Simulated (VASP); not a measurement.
# Ni5C2 in VASP: a series of runs

One slab, Ni5C2, is run at these levels: optB88-vdW, optB86b-vdW, rev-vdW-DF2; tasks: single point.

Everything below comes from runs of VASP 6.6.1. Logs are shortened: lines on timing, memory, paths and dates and some standing lists are left out, and cuts for length are marked.

## Step 1: The structure

The cell holds a slab with vacuum, 7 atoms: a = 2.492 Å, b = 2.492 Å, c = 23.336 Å, α = 90.00°, β = 90.00°, γ = 120.00°.

The cell was built by a generator and needn't be a form met in nature.

## Step 2: Single point, optB88-vdW, collinear spin, ferromagnetic start

INCAR reads:

```
PREC = Accurate
ENCUT = 520
EDIFF = 1E-7
ISMEAR = -1
SIGMA = 0.05
LREAL = F
LASPH = T
NELM = 120
ALGO = Normal
ISIF = 2
LWAVE = F
LCHARG = T
ISPIN = 2
MAGMOM = 1 1 1 1 1 0 0
LORBIT = 11
LMAXMIX = 4
GGA = BO
LUSE_VDW = T
AGGAC = 0.0
PARAM1 = 0.1833333333
PARAM2 = 0.22
LELF = T
LVHAR = T
LVACPOTAV = T
NBANDS = 42
```

KPOINTS reads:

```
regular mesh
0
Gamma
  12 12 1
```

POSCAR reads:

```
Ni5C2
1.0
    2.4920000000      0.0000000000      0.0000000000
   -1.2460000000      2.1581353062      0.0000000000
    0.0000000000      0.0000000000     23.3360000000
Ni C
5 2
Direct
    0.0000000000      0.0000000000      0.2785395955
    0.3333333333      0.6666666667      0.3657010627
    0.6666666667      0.3333333333      0.4528625300
    0.0000000000      0.0000000000      0.5400239973
    0.3333333333      0.6666666667      0.6271854645
    0.3333333333      0.6666666667      0.7214604045
    0.6666666667      0.3333333333      0.7214604045
```

Potentials or basis: VASP PAW PBE potentials, release 64 (Ni, C).

Run with:

```bash
$ cat potpaw_PBE.64/Ni/POTCAR potpaw_PBE.64/C/POTCAR > POTCAR
$ mpirun -np 1 vasp_std > vasp.out
```

OUTCAR:

```text
PREC = Accurate
   ENCUT = 520
   EDIFF = 1E-7
   ISMEAR = -1
   LREAL = F
   LASPH = T
   NELM = 120
   ISIF = 2
   ISPIN = 2
   LORBIT = 11
   GGA = BO

 ion  position               nearest neighbor table
   1  0.000  0.000  0.279-   2 2.49   2 2.49   2 2.49
   2  0.333  0.667  0.366-   1 2.49   1 2.49   1 2.49   3 2.49   3 2.49   3 2.49
   3  0.667  0.333  0.453-   2 2.49   4 2.49   2 2.49   4 2.49   4 2.49   2 2.49
   4  0.000  0.000  0.540-   5 2.49   5 2.49   5 2.49   3 2.49   3 2.49   3 2.49
   5  0.333  0.667  0.627-   6 2.20   4 2.49   4 2.49   4 2.49
   6  0.333  0.667  0.721-   7 1.44   7 1.44   7 1.44   5 2.20
   7  0.667  0.333  0.721-   6 1.44   6 1.44   6 1.44

  LATTYP: Found a hexagonal cell.
 ALAT       =     2.4920000000
 C/A-ratio  =     9.3643659711

  Lattice vectors:

 A1 = (   2.4920000000,   0.0000000000,   0.0000000000)
 A2 = (  -1.2460000000,   2.1581353062,   0.0000000000)
 A3 = (   0.0000000000,   0.0000000000,  23.3360000000)

Analysis of symmetry for initial positions (statically):
=====================================================================
 Subroutine PRICEL returns:
 Original cell was already a primitive cell.

 Routine SETGRP: Setting up the symmetry group for a
 hexagonal supercell.

 Subroutine GETGRP returns: Found  6 space group operations
 (whereof  6 operations were pure point group operations)
 out of a pool of 24 trial point group operations.

The static configuration has the point symmetry C_3v.

Analysis of symmetry for dynamics (positions and initial velocities):
=====================================================================
 Subroutine PRICEL returns:
 Original cell was already a primitive cell.

 Routine SETGRP: Setting up the symmetry group for a
 hexagonal supercell.

 Subroutine GETGRP returns: Found  6 space group operations
 (whereof  6 operations were pure point group operations)
 out of a pool of 24 trial point group operations.

The dynamic configuration has the point symmetry C_3v.

Analysis of structural, dynamic, and magnetic symmetry:
=====================================================================
 Subroutine PRICEL returns:
 Original cell was already a primitive cell.

 Routine SETGRP: Setting up the symmetry group for a
 hexagonal supercell.

 Subroutine GETGRP returns: Found  6 space group operations
 (whereof  6 operations were pure point group operations)
 out of a pool of 24 trial point group operations.

The overall configuration has the point symmetry C_3v.

 Subroutine INISYM returns: Found  6 space group operations
 (whereof  6 operations are pure point group operations),
 and found     1 'primitive' translations

----------------------------------------------------------------------------------------

                                     Primitive cell

  volume of cell :     125.5027

  direct lattice vectors                    reciprocal lattice vectors
     2.492000000  0.000000000  0.000000000     0.401284109  0.231681488  0.000000000
    -1.246000000  2.158135306  0.000000000     0.000000000  0.463362977  0.000000000
     0.000000000  0.000000000 23.336000000     0.000000000  0.000000000  0.042852245

  length of vectors
     2.492000000  2.492000000 23.336000000     0.463362977  0.463362977  0.042852245

  position of ions in fractional coordinates (direct lattice)
     0.000000000  0.000000000  0.278539595
     0.333333333  0.666666667  0.365701063
     0.666666667  0.333333333  0.452862530
     0.000000000  0.000000000  0.540023997
     0.333333333  0.666666667  0.627185465
     0.333333333  0.666666667  0.721460405
     0.666666667  0.333333333  0.721460405

  ion indices of the primitive-cell ions
   primitive index   ion index
                 1           1
                 2           2
                 3           3
                 4           4
                 5           5
                 6           6
                 7           7

[... 48 lines left out ...]
   number of dos      NEDOS =    301   number of ions     NIONS =      7
   total plane-waves  NPLWV =  72000
   dimension x,y,z NGX =    20 NGY =   20 NGZ =  180
   dimension x,y,z NGXF=    40 NGYF=   40 NGZF=  360
   ions per type =               5   2
   NGX,Y,Z   is equivalent  to a cutoff of  13.34, 13.34, 12.82 a.u.
   NGXF,Y,Z  is equivalent  to a cutoff of  26.68, 26.68, 25.65 a.u.
 SYSTEM =  unknown system
   PREC   = accura    normal or accurate (medium, high low for compatibility)
   ISTART =      0    job   : 0-new  1-cont  2-samecut
   ICHARG =      2    charge: 1-file 2-atom 10-const
   ISPIN  =      2    spin polarized calculation?
   LNONCOLLINEAR =      F non collinear calculations
   LSORBIT =      F    spin-orbit coupling
   LASPH  =      T    aspherical Exc in radial PAW
   ENCUT  =  520.0 eV  38.22 Ry    6.18 a.u.   4.63  4.63 43.39*2*pi/ulx,y,z
   NELM   =    120;   NELMIN=  2; NELMDL= -5     # of ELM steps
   EDIFF  = 0.1E-06   stopping-criterion for ELM
   LREAL  =      F    real-space projection
   EDIFFG = 0.1E-05   stopping-criterion for IOM
   NSW    =      0    number of steps for IOM
   IBRION =     -1    ionic relax: 0-MD 1-quasi-New 2-CG
   NFREE  =      0    steps in history (QN), initial steepest desc. (CG)
   ISIF   =      2    stress and relaxation
   ISYM   =      2    0-nonsym 1-usesym 2-fastsym
   POTIM  = 0.5000    time-step for ionic-motion
   TEBEG  =    0.0;   TEEND  =   0.0 temperature during run
   PSTRESS=    0.0 pullay stress
   NELECT =      58.0000    total number of electrons
   NUPDOWN=      -1.0000    fix difference up-down
   EMIN   =  10.00;   EMAX   =-10.00  energy-range for DOS
   EFERMI =   0.00;   METHOD = LEGACY
   ISMEAR =    -1;   SIGMA  =   0.05  broadening in eV -4-tet -1-fermi 0-gaus
   EFERMI_NEDOS =   21; number of points for ismear=-14 and -15
   IALGO  =     38    algorithm
   IMIX   =      4    mixing-type and parameters
     AMIX     =   0.40;   BMIX     =  1.00
     AMIX_MAG =   1.60;   BMIX_MAG =  1.00
  volume/ion in A,a.u.               =      17.93       120.99
  Fermi-wavevector in a.u.,A,eV,Ry     =   1.265707  2.391839 21.796720  1.602014
  Thomas-Fermi vector in A             =   2.398946
   LORBIT       =     11    0 simple, 1 ext, 2 COOP (PROOUT), +10 PAW based schemes
   GGA     = BO    functional components
   LHFCALC =     F    Hartree Fock is set to
   AEXX    =    0.0000 exact exchange contribution
   IVDW_NL    =     1    kernel type
   BPARAM     = 6.3000
   IVDW    =     0    specifies the selected vdW correction
   LEPSILON=     F    determine dielectric tensor
   LRPA    =     F    only Hartree local field effects (RPA)
 spin polarized calculation
  energy-cutoff  :      520.00
  volume of cell :      125.50
 maximum number of plane-waves:      3416
 NGX is ok and might be reduce to    20
   NGX =  9   NGY =  9   NGZ = 87

 number of electron      58.0000007 magnetization       2.9743824

 Free energy of the ion-electron system (eV)
  ---------------------------------------------------
  ext. energy  EPLUGINS =         0.00000000
  ---------------------------------------------------
  free energy    TOTEN  =       -27.95289783 eV

  energy without entropy =      -27.86861784  energy(sigma->0) =      -27.91075783

 E-fermi :   2.7879     XC(G=0):  -8.1431

 val. band max:        2.7859670643   @ k =   0.0833   0.0833   0.0000
 cond. band min:       2.7943413263   @ k =   0.0000   0.0000   0.0000
 fundamental gap:      0.0083742620
 Fermi energy:         2.7879224687

 spin component 1

 k-point     1 :       0.0000    0.0000    0.0000
  band No.  band energies     occupation
      1     -17.5023      1.00000
      2      -6.6765      1.00000
      3      -5.6624      1.00000
      4      -4.6294      1.00000
      5      -3.2916      1.00000
      6      -2.2310      1.00000
[... 825 lines left out ...]
     40      11.0904      0.00000
     41      12.0333      0.00000
 Fermi energy:         2.7879224687

 spin component 2

 k-point     1 :       0.0000    0.0000    0.0000
  band No.  band energies     occupation
      1     -17.4914      1.00000
      2      -6.6670      1.00000
      3      -5.6735      1.00000
      4      -4.6342      1.00000
      5      -3.2565      1.00000
      6      -2.0383      1.00000
[... 825 lines left out ...]
     40      11.2606      0.00000
     41      12.1960      0.00000
 [bands above 41 left out]

------------------------ aborting loop because EDIFF is reached ----------------------------------------

  FORCE on cell =-STRESS in cart. coord.  units (eV):
  Direction    XX          YY          ZZ          XY          YZ          ZX
  --------------------------------------------------------------------------------------
  -------------------------------------------------------------------------------------
  Total       -1.2984699     -1.2984699     -1.1221397      0.0000000      0.0000000      0.0000000
  in kB      -16.5763669    -16.5763669    -14.3253221      0.0000000      0.0000000      0.0000000
  external PRESSURE =     -15.8260186 kB  Pullay stress =       0.0000000 kB

 VOLUME and BASIS-vectors are now :
 -----------------------------------------------------------------------------
  energy-cutoff  :      520.00
  volume of cell :      125.50
      direct lattice vectors                 reciprocal lattice vectors
     2.492000000  0.000000000  0.000000000     0.401284109  0.231681488  0.000000000
    -1.246000000  2.158135306  0.000000000     0.000000000  0.463362977  0.000000000
     0.000000000  0.000000000 23.336000000     0.000000000  0.000000000  0.042852245

 POSITION                                       TOTAL-FORCE (eV/Angst)
 -----------------------------------------------------------------------------------
      0.00000      0.00000      6.50000         0.000000     -0.000000      0.181735
     -0.00000      1.43876      8.53400        -0.000000      0.000000     -0.092321
      1.24600      0.71938     10.56800         0.000000     -0.000000      0.020425
      0.00000      0.00000     12.60200         0.000000     -0.000000     -0.005981
     -0.00000      1.43876     14.63600         0.000000      0.000000     -0.080698
     -0.00000      1.43876     16.83600         0.000000     -0.000000     -0.105010
      1.24600      0.71938     16.83600         0.000000     -0.000000      0.081850
 -----------------------------------------------------------------------------------
    total drift:                                0.000002     -0.000002     -0.003860

  FREE ENERGIE OF THE ION-ELECTRON SYSTEM (eV)
  ---------------------------------------------------
  free  energy   TOTEN  =       -27.9528978262 eV

  energy  without entropy=      -27.8686178376  energy(sigma->0) =      -27.91075783

Total vdW correction in eV:     10.4168753

 total charge

# of ion       s       p       d       tot
------------------------------------------
    1        0.487   0.367   8.337   9.191
    2        0.492   0.481   8.348   9.320
    3        0.497   0.484   8.346   9.327
    4        0.493   0.487   8.343   9.323
    5        0.466   0.441   8.413   9.319
    6        0.847   1.790   0.000   2.637
    7        0.852   1.758   0.000   2.610
--------------------------------------------------
tot          4.134   5.807  41.786  51.727

 magnetization (x)

# of ion       s       p       d       tot
------------------------------------------
    1       -0.005  -0.020   0.652   0.627
    2       -0.008  -0.023   0.679   0.648
    3       -0.005  -0.022   0.641   0.614
    4       -0.006  -0.019   0.620   0.595
    5       -0.005  -0.019   0.546   0.523
    6       -0.001  -0.016   0.000  -0.018
    7        0.002   0.027   0.000   0.029
--------------------------------------------------
tot         -0.028  -0.093   3.138   3.017
```

Wall time 14 min (1 thread of AMD EPYC 9R45 (Zen 5), shared host); peak memory 0.73 GiB.

What came out:

```
Free energy                                           : -27.9529 eV
Largest force                                         : 0.182 eV/Å
Band gap on the k mesh                                : none (metal or under the smearing width)
Net moment                                            : 2.97 μB per cell
Site moments                                          : Ni +0.63, +0.65, +0.61, +0.59, +0.52; C -0.02, +0.03 μB
Valence electrons inside the program's atomic spheres : Ni 9.19, 9.32, 9.33; C 2.64, 2.61
```

Forces on the atoms (eV/Å):
```
Ni   0.000  0.000  0.182
Ni   0.000  0.000 -0.092
Ni   0.000  0.000  0.020
Ni   0.000  0.000 -0.006
Ni   0.000  0.000 -0.081
C    0.000  0.000 -0.105
C    0.000  0.000  0.082
```

Levels at points of the mesh, in eV from the Fermi level:
Spin up:
| k point | band 27 | band 28 | band 29 | band 30 | band 31 | band 32 | band 33 | band 34 |
| --- | --- | --- | --- | --- | --- | --- | --- | --- |
| (0.00, 0.00, 0.00) | -1.19 | -0.99 | -0.99 | -0.72 | -0.72 | -0.58 | -0.58 | -0.06 |
| (0.50, 0.00, 0.00) | -0.47 | -0.39 | -0.33 | 0.03 | 1.06 | 1.94 | 2.47 | 2.68 |
Spin down:
```
           k point  band 24  band 25  band 26  band 27  band 28  band 29
(0.00, 0.00, 0.00)    -0.72    -0.72    -0.66    -0.66    -0.44    -0.44
(0.50, 0.00, 0.00)     0.11     0.15     0.19     0.26     0.32     0.36
```

Caveat: the PAW data sets were made with another functional, which shifts forces and pressure a little.

## Step 3: Single point, optB86b-vdW, collinear spin, ferromagnetic start

INCAR, as its differences from that of step 2:

```diff
@@ -16,7 +16,7 @@
 LMAXMIX = 4
-GGA = BO
+GGA = MK
 LUSE_VDW = T
 AGGAC = 0.0
-PARAM1 = 0.1833333333
-PARAM2 = 0.22
+PARAM1 = 0.1234
+PARAM2 = 1.0
 LELF = T
```

KPOINTS is that of step 2.

POSCAR is that of step 2.

Potentials or basis: VASP PAW PBE potentials, release 64 (Ni, C).

Run with:

```bash
$ cat potpaw_PBE.64/Ni/POTCAR potpaw_PBE.64/C/POTCAR > POTCAR
$ mpirun -np 1 vasp_std > vasp.out
```

It took 10 min on 1 thread of AMD EPYC 9R45 (Zen 5), shared host; peak memory 0.74 GiB.

Results (log left out):

* Free energy: -29.2582 eV
* Largest force: 0.319 eV/Å
* Band gap on the k mesh: none (metal or under the smearing width)
* Net moment: 3.14 μB per cell
* Site moments: Ni +0.66, +0.68, +0.65, +0.63, +0.55; C -0.02, +0.03 μB
* Valence electrons inside the program's atomic spheres: Ni 9.18, 9.30, 9.31; C 2.63, 2.60

Forces in eV/Å, atoms in the order of the input:
```
Ni   0.000  0.000  0.319
Ni   0.000  0.000 -0.104
Ni   0.000  0.000  0.020
Ni   0.000  0.000  0.011
Ni   0.000  0.000 -0.066
C    0.000  0.000 -0.149
C    0.000  0.000 -0.032
```

Levels at points of the mesh, in eV from the Fermi level:
Spin up:
```
           k point  band 29  band 30  band 31  band 32  band 33  band 34
(0.00, 0.00, 0.00)    -1.02    -0.75    -0.75    -0.61    -0.61    -0.10
(0.50, 0.00, 0.00)    -0.37    -0.04     0.99     1.88     2.41     2.61
```
Spin down:
```csv
k point,band 22,band 23,band 24,band 25,band 26,band 27,band 28,band 29,band 30,band 31
"(0.00, 0.00, 0.00)",-1.34,-1.34,-0.69,-0.69,-0.63,-0.63,-0.42,-0.42,-0.10,-0.10
"(0.50, 0.00, 0.00)",-0.28,0.01,0.09,0.16,0.20,0.26,0.32,0.35,0.42,1.26
```

Caveat: the PAW data sets were made with another functional, which shifts forces and pressure a little.

## Step 4: Single point, rev-vdW-DF2, collinear spin, ferromagnetic start

INCAR, as its differences from that of step 3:

```diff
@@ -20,3 +20,4 @@
 PARAM1 = 0.1234
-PARAM2 = 1.0
+PARAM2 = 0.711357
+ZAB_VDW = -1.8867
 LELF = T
```

KPOINTS is that of step 3.

POSCAR is that of step 3.

Run with:

```bash
$ cat potpaw_PBE.64/Ni/POTCAR potpaw_PBE.64/C/POTCAR > POTCAR
$ mpirun -np 1 vasp_std > vasp.out
```

Run time: 9.7 min. Hardware: 1 thread of AMD EPYC 9R45 (Zen 5), shared host; peak memory 0.74 GiB.

Results (log left out):

```yaml
Free_energy: -30.9044 eV
Largest_force: 0.298 eV/Å
Band_gap_on_the_k_mesh: none (metal or under the smearing width)
Net_moment: 3.10 μB per cell
Site_moments: Ni +0.65, +0.67, +0.64, +0.62, +0.54; C -0.02, +0.03 μB
Valence_electrons_inside_the_program's_atomic_spheres: Ni 9.18, 9.31; C 2.63, 2.60
```

Forces in eV/Å, atoms in the order of the input:
```
Ni   0.000  0.000  0.298
Ni   0.000  0.000 -0.100
Ni   0.000  0.000  0.021
Ni   0.000  0.000  0.008
Ni   0.000  0.000 -0.059
C    0.000  0.000 -0.151
C    0.000  0.000 -0.017
```

Levels at points of the mesh, in eV from the Fermi level:
Spin up:
```
           k point  band 27  band 28  band 29  band 30  band 31  band 32  band 33  band 34
(0.00, 0.00, 0.00)    -1.22    -1.01    -1.01    -0.74    -0.74    -0.60    -0.60    -0.10
(0.50, 0.00, 0.00)    -0.49    -0.40    -0.36    -0.03     1.00     1.89     2.42     2.62
```
Spin down:
```
           k point  band 23  band 24  band 25  band 26  band 27  band 28  band 29  band 30
(0.00, 0.00, 0.00)    -1.35    -0.69    -0.69    -0.63    -0.63    -0.42    -0.42    -0.10
(0.50, 0.00, 0.00)     0.01     0.09     0.16     0.20     0.26     0.32     0.35     0.42
```

Caveat: the PAW data sets were made with another functional, which shifts forces and pressure a little.

## Step 5: Summary

| level | gap on the mesh (eV) | moment (μB) | largest force (eV/Å) |
| --- | --- | --- | --- |
| optB88-vdW | none | 2.97 | 0.18 |
| optB86b-vdW | none | 3.14 | 0.32 |
| rev-vdW-DF2 | none | 3.10 | 0.30 |

Alike in all rows: task single point; potentials or basis VASP PAW PBE potentials, release 64 (Ni, C); spin collinear, ferromagnetic start; cell as given; k mesh 12 × 12 × 1; cutoff (eV) 520; smearing fermi-dirac 0.05 eV.

Every run on the cell as given and a fine mesh finds a metal.

Caveats: the PAW data sets were made with another functional, which shifts forces and pressure a little.

Total energies depend on the potentials used, so only differences within one code and one set of settings carry meaning.
